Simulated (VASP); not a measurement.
# Rb4As (Pm-3m) in VASP: a series of runs

Rb4As is run at these levels: PBE; tasks: single point, relaxation of cell and atoms.

Everything below comes from runs of VASP 6.6.1. Logs are shortened: lines on timing, memory, paths and dates and some standing lists are left out, and cuts for length are marked.

## Step 1: The cell of the first run

Symmetry: Pm-3m, No. 221, cubic system. The conventional cell has a = 6.953 Å, b = 6.953 Å, c = 6.953 Å, α = 90.00°, β = 90.00°, γ = 90.00°. Rb (site symmetry m-3m) has 6 Rb at 3.48 Å within 4.6 Å. Rb (site symmetry 4/mmm) has 2 Rb at 3.48 Å within 4.6 Å.

The cell was generated, and may not be a known phase.

## Step 2: Single point, PBE

Input file INCAR:

```
ALGO = Normal
EDIFF = 1E-6
ENCUT = 500
GGA = PE
GGA_COMPAT = F
ISIF = 2
ISMEAR = 0
LASPH = T
LCHARG = F
LREAL = F
LWAVE = F
NBANDS = 28
NELM = 120
PREC = Accurate
SIGMA = 0.1
```

Input file KPOINTS:

```
k-points
0
Gamma
  4 4 4
```

Input file POSCAR:

```
Rb4As
1.0
    6.9530810504      0.0000000000      0.0000000000
    0.0000000000      6.9530810504      0.0000000000
    0.0000000000      0.0000000000      6.9530810504
Rb As
4 1
Direct
    0.5000000000      0.5000000000      0.5000000000
    0.0000000000      0.5000000000      0.5000000000
    0.5000000000      0.0000000000      0.5000000000
    0.5000000000      0.5000000000      0.0000000000
    0.0000000000      0.0000000000      0.0000000000
```

Potentials or basis: VASP PAW PBE potentials, release 64 (Rb_sv, As).

On the command line:

```sh
cat potpaw_PBE.64/Rb_sv/POTCAR potpaw_PBE.64/As/POTCAR > POTCAR
mpirun -np 1 vasp_std > vasp.out
```

OUTCAR:

```text
EDIFF = 1E-6
   ENCUT = 500
   GGA = PE
   ISIF = 2
   ISMEAR = 0
   LASPH = T
   LREAL = F
   NELM = 120
   PREC = Accurate

 ion  position               nearest neighbor table
   1  0.500  0.500  0.500-   2 3.48   3 3.48   4 3.48   4 3.48   3 3.48   2 3.48
   2  0.000  0.500  0.500-   1 3.48   1 3.48   4 4.92   4 4.92   3 4.92   3 4.92   3 4.92   4 4.92
                             4 4.92   3 4.92
   3  0.500  0.000  0.500-   1 3.48   1 3.48   4 4.92   4 4.92   2 4.92   2 4.92   4 4.92   4 4.92
                             2 4.92   2 4.92
   4  0.500  0.500  0.000-   1 3.48   1 3.48   3 4.92   2 4.92   2 4.92   3 4.92   3 4.92   3 4.92
                             2 4.92   2 4.92
   5  0.000  0.000  0.000-

  LATTYP: Found a simple cubic cell.
 ALAT       =     6.9530810504

  Lattice vectors:

 A1 = (   6.9530810504,   0.0000000000,   0.0000000000)
 A2 = (   0.0000000000,   6.9530810504,   0.0000000000)
 A3 = (   0.0000000000,   0.0000000000,   6.9530810504)

Analysis of symmetry for initial positions (statically):
=====================================================================
 Subroutine PRICEL returns:
 Original cell was already a primitive cell.

 Routine SETGRP: Setting up the symmetry group for a
 simple cubic supercell.

 Subroutine GETGRP returns: Found 48 space group operations
 (whereof 48 operations were pure point group operations)
 out of a pool of 48 trial point group operations.

The static configuration has the point symmetry O_h .

Analysis of symmetry for dynamics (positions and initial velocities):
=====================================================================
 Subroutine PRICEL returns:
 Original cell was already a primitive cell.

 Routine SETGRP: Setting up the symmetry group for a
 simple cubic supercell.

 Subroutine GETGRP returns: Found 48 space group operations
 (whereof 48 operations were pure point group operations)
 out of a pool of 48 trial point group operations.

The dynamic configuration has the point symmetry O_h .

 Subroutine INISYM returns: Found 48 space group operations
 (whereof 48 operations are pure point group operations),
 and found     1 'primitive' translations

----------------------------------------------------------------------------------------

                                     Primitive cell

  volume of cell :     336.1490

  direct lattice vectors                    reciprocal lattice vectors
     6.953081050  0.000000000  0.000000000     0.143821134  0.000000000  0.000000000
     0.000000000  6.953081050  0.000000000     0.000000000  0.143821134  0.000000000
     0.000000000  0.000000000  6.953081050     0.000000000  0.000000000  0.143821134

  length of vectors
     6.953081050  6.953081050  6.953081050     0.143821134  0.143821134  0.143821134

  position of ions in fractional coordinates (direct lattice)
     0.500000000  0.500000000  0.500000000
     0.000000000  0.500000000  0.500000000
     0.500000000  0.000000000  0.500000000
     0.500000000  0.500000000  0.000000000
     0.000000000  0.000000000  0.000000000

  ion indices of the primitive-cell ions
   primitive index   ion index
                 1           1
                 2           2
                 3           3
                 4           4
                 5           5

----------------------------------------------------------------------------------------

 KPOINTS: k-points

Automatic generation of k-mesh.
 Grid dimensions read from file:
 generate k-points for:    4    4    4

 Generating k-lattice:

  Cartesian coordinates                     Fractional coordinates (reciprocal lattice)
     0.035955283  0.000000000  0.000000000     0.250000000  0.000000000  0.000000000
     0.000000000  0.035955283  0.000000000     0.000000000  0.250000000  0.000000000
     0.000000000  0.000000000  0.035955283     0.000000000  0.000000000  0.250000000

  Length of vectors
     0.035955283  0.035955283  0.035955283

  Shift w.r.t. Gamma in fractional coordinates (k-lattice)
     0.000000000  0.000000000  0.000000000

 Subroutine IBZKPT returns following result:
 ===========================================

 Found     10 irreducible k-points:

 Following reciprocal coordinates:
            Coordinates               Weight
  0.000000  0.000000  0.000000      1.000000
  0.250000  0.000000  0.000000      6.000000
  0.500000  0.000000  0.000000      3.000000
  0.250000  0.250000  0.000000     12.000000
  0.500000  0.250000  0.000000     12.000000
  0.500000  0.500000  0.000000      3.000000
  0.250000  0.250000  0.250000      8.000000
  0.500000  0.250000  0.250000     12.000000
  0.500000  0.500000  0.250000      6.000000
  0.500000  0.500000  0.500000      1.000000
   k-points           NKPTS =     10   k-points in BZ     NKDIM =     10   number of bands    NBANDS=     28
   number of dos      NEDOS =    301   number of ions     NIONS =      5
   total plane-waves  NPLWV = 157464
   dimension x,y,z NGX =    54 NGY =   54 NGZ =   54
   dimension x,y,z NGXF=   108 NGYF=  108 NGZF=  108
   ions per type =               4   1
   NGX,Y,Z   is equivalent  to a cutoff of  12.91, 12.91, 12.91 a.u.
   NGXF,Y,Z  is equivalent  to a cutoff of  25.82, 25.82, 25.82 a.u.
 SYSTEM =  unknown system
   PREC   = accura    normal or accurate (medium, high low for compatibility)
   ISTART =      0    job   : 0-new  1-cont  2-samecut
   ICHARG =      2    charge: 1-file 2-atom 10-const
   ISPIN  =      1    spin polarized calculation?
   LNONCOLLINEAR =      F non collinear calculations
   LSORBIT =      F    spin-orbit coupling
   LASPH  =      T    aspherical Exc in radial PAW
   ENCUT  =  500.0 eV  36.75 Ry    6.06 a.u.  12.68 12.68 12.68*2*pi/ulx,y,z
   NELM   =    120;   NELMIN=  2; NELMDL= -5     # of ELM steps
   EDIFF  = 0.1E-05   stopping-criterion for ELM
   LREAL  =      F    real-space projection
   EDIFFG = 0.1E-04   stopping-criterion for IOM
   NSW    =      0    number of steps for IOM
   IBRION =     -1    ionic relax: 0-MD 1-quasi-New 2-CG
   NFREE  =      0    steps in history (QN), initial steepest desc. (CG)
   ISIF   =      2    stress and relaxation
   ISYM   =      2    0-nonsym 1-usesym 2-fastsym
   POTIM  = 0.5000    time-step for ionic-motion
   TEBEG  =    0.0;   TEEND  =   0.0 temperature during run
   PSTRESS=    0.0 pullay stress
   NELECT =      41.0000    total number of electrons
   NUPDOWN=      -1.0000    fix difference up-down
   EMIN   =  10.00;   EMAX   =-10.00  energy-range for DOS
   EFERMI =   0.00;   METHOD = LEGACY
   ISMEAR =     0;   SIGMA  =   0.10  broadening in eV -4-tet -1-fermi 0-gaus
   EFERMI_NEDOS =   21; number of points for ismear=-14 and -15
   IALGO  =     38    algorithm
   IMIX   =      4    mixing-type and parameters
     AMIX     =   0.40;   BMIX     =  1.00
     AMIX_MAG =   1.60;   BMIX_MAG =  1.00
  volume/ion in A,a.u.               =      67.23       453.69
  Fermi-wavevector in a.u.,A,eV,Ry     =   0.811881  1.534232  8.968281  0.659150
  Thomas-Fermi vector in A             =   1.921321
   LORBIT       =      0    0 simple, 1 ext, 2 COOP (PROOUT), +10 PAW based schemes
   GGA     = PE    functional components
   LHFCALC =     F    Hartree Fock is set to
   AEXX    =    0.0000 exact exchange contribution
   IVDW    =     0    specifies the selected vdW correction
   LEPSILON=     F    determine dielectric tensor
   LRPA    =     F    only Hartree local field effects (RPA)
 non-spin polarized calculation
 Gauss-broadening in eV      SIGMA  =   0.10
  energy-cutoff  :      500.00
  volume of cell :      336.15
 maximum number of plane-waves:      8578
 NGX is ok and might be reduce to    54
   NGX = 25   NGY = 25   NGZ = 25

 number of electron      40.9999998 magnetization

 Free energy of the ion-electron system (eV)
  ---------------------------------------------------
  ext. energy  EPLUGINS =         0.00000000
  ---------------------------------------------------
  free energy    TOTEN  =        -5.11742920 eV

  energy without entropy =       -5.08405622  energy(sigma->0) =       -5.10074271

 E-fermi :   0.2041     XC(G=0):  -6.0588

 val. band max:        0.1826915998   @ k =   0.2500   0.2500   0.0000
 cond. band min:       0.2132667642   @ k =   0.5000   0.2500   0.0000
 fundamental gap:      0.0305751644
 Fermi energy:         0.2040649664

 k-point     1 :       0.0000    0.0000    0.0000
  band No.  band energies     occupation
      1     -30.0149      2.00000
      2     -28.9845      2.00000
      3     -28.9845      2.00000
      4     -28.9785      2.00000
      5     -14.4283      2.00000
      6     -14.4283      2.00000
[... 20 lines left out ...]
     27       1.8915      0.00000
     28       2.6405      0.00000

 k-point     2 :       0.2500    0.0000    0.0000
  band No.  band energies     occupation
      1     -30.0135      2.00000
      2     -28.9855      2.00000
      3     -28.9845      2.00000
      4     -28.9797      2.00000
      5     -14.4264      2.00000
      6     -14.4264      2.00000
[... 20 lines left out ...]
     27       2.0854      0.00000
     28       2.5907      0.00000

 k-point     3 :       0.5000    0.0000    0.0000
  band No.  band energies     occupation
      1     -30.0120      2.00000
      2     -28.9869      2.00000
      3     -28.9845      2.00000
      4     -28.9805      2.00000
      5     -14.4245      2.00000
      6     -14.4245      2.00000
[... 20 lines left out ...]
     27       2.1633      0.00000
     28       2.1633      0.00000

 k-point     4 :       0.2500    0.2500    0.0000
  band No.  band energies     occupation
      1     -30.0120      2.00000
      2     -28.9857      2.00000
      3     -28.9852      2.00000
      4     -28.9810      2.00000
      5     -14.4245      2.00000
      6     -14.3158      2.00000
[... 144 lines left out ...]
     27       2.0900      0.00000
     28       2.7517      0.00000

 k-point     9 :       0.5000    0.5000    0.2500
  band No.  band energies     occupation
      1     -30.0075      2.00000
      2     -28.9869      2.00000
      3     -28.9869      2.00000
      4     -28.9847      2.00000
      5     -14.3083      2.00000
      6     -14.1622      2.00000
[... 20 lines left out ...]
     27       1.9591      0.00000
     28       3.2106      0.00000

 k-point    10 :       0.5000    0.5000    0.5000
  band No.  band energies     occupation
      1     -30.0060      2.00000
      2     -28.9869      2.00000
      3     -28.9869      2.00000
      4     -28.9869      2.00000
      5     -14.1598      2.00000
      6     -14.1598      2.00000
[... 20 lines left out ...]
     27       2.2409      0.00000
     28       2.4779      0.00000

------------------------ aborting loop because EDIFF is reached ----------------------------------------

  FORCE on cell =-STRESS in cart. coord.  units (eV):
  Direction    XX          YY          ZZ          XY          YZ          ZX
  --------------------------------------------------------------------------------------
  -------------------------------------------------------------------------------------
  Total        0.8262434      0.8262434      0.8262434     -0.0000000      0.0000000      0.0000000
  in kB        3.9380998      3.9380998      3.9380998     -0.0000000      0.0000000      0.0000000
  external PRESSURE =       3.9380998 kB  Pullay stress =       0.0000000 kB

 VOLUME and BASIS-vectors are now :
 -----------------------------------------------------------------------------
  energy-cutoff  :      500.00
  volume of cell :      336.15
      direct lattice vectors                 reciprocal lattice vectors
     6.953081050  0.000000000  0.000000000     0.143821134  0.000000000  0.000000000
     0.000000000  6.953081050  0.000000000     0.000000000  0.143821134  0.000000000
     0.000000000  0.000000000  6.953081050     0.000000000  0.000000000  0.143821134

 POSITION                                       TOTAL-FORCE (eV/Angst)
 -----------------------------------------------------------------------------------
      3.47654      3.47654      3.47654         0.000000      0.000000      0.000000
      0.00000      3.47654      3.47654         0.000000      0.000000      0.000000
      3.47654      0.00000      3.47654         0.000000      0.000000      0.000000
      3.47654      3.47654      0.00000         0.000000      0.000000      0.000000
      0.00000      0.00000      0.00000         0.000000      0.000000      0.000000
 -----------------------------------------------------------------------------------
    total drift:                                0.000000      0.000000      0.000000

  FREE ENERGIE OF THE ION-ELECTRON SYSTEM (eV)
  ---------------------------------------------------
  free  energy   TOTEN  =        -5.1174292001 eV

  energy  without entropy=       -5.0840562201  energy(sigma->0) =       -5.10074271
```

It took 65 s on 1 thread of Intel Xeon (Emerald Rapids), shared host; peak memory 0.43 GiB.

What came out:

```yaml
Free_energy: -5.1174 eV
Pressure: 0.4 GPa
Band_gap_on_the_k_mesh: zero (an odd number of electrons rules out a gap without spin polarisation)
```

Levels at points of the mesh, in eV from the Fermi level:
| k point | band 17 | band 18 | band 19 | band 20 | band 21 | band 22 | band 23 | band 24 |
| --- | --- | --- | --- | --- | --- | --- | --- | --- |
| (0.00, 0.00, 0.00) | -8.73 | -1.64 | -0.16 | -0.16 | -0.16 | 0.82 | 0.82 | 0.82 |
| (0.50, 0.00, 0.00) | -8.73 | -1.45 | -0.22 | -0.22 | 0.16 | 0.20 | 0.91 | 1.42 |
| (0.50, 0.50, 0.00) | -8.72 | -0.71 | -0.71 | -0.50 | -0.16 | 1.12 | 1.22 | 1.22 |
| (0.50, 0.50, 0.50) | -8.72 | -0.42 | -0.42 | -0.42 | 0.47 | 0.47 | 0.47 | 0.60 |

[end of part 1 of 2]

The gap in the log of VASP goes by the Fermi energy; the results here count the filled bands.